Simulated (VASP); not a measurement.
All values below come from r2SCAN meta-GGA, VASP's PBE PAW potentials (set 64) (plane waves; VASP 6.6.1). For the first row: Numerical set-up: 400 eV cut-off, 14×14×12 Γ-centred mesh, tetrahedra with Blöchl corrections, potentials Ta_pv As.

```json
[
 {"system": "TaAs (relaxed from the WC structure, space group P-6m2)", "energy (eV/atom)": "-32.2711"},
 {"system": "Ta (bcc)", "energy (eV/atom)": "-48.5805"},
 {"system": "As (a7 symmetry, layers relaxed far apart)", "energy (eV/atom)": "-14.7080"}
]
```

The references are the elements' solids at the same level; no temperature or zero-point terms are added. The arsenic cell relaxed to widely separated layers (c = 14.98 Å) with a gap of 0.41 eV, unlike real grey arsenic, a semimetal with closer layers, so the formation energy holds for this reference only. The WC-type cell of TaAs is hypothetical: the real compound has a different, tetragonal structure.

Q: What is the formation energy per atom of TaAs in this WC-type structure, against the references listed?

A: The references average (1×(-48.5805) + 1×(-14.7080))/2 = -31.6442 eV, so the formation energy is -32.2711 − (-31.6442) = -0.627 eV/atom.
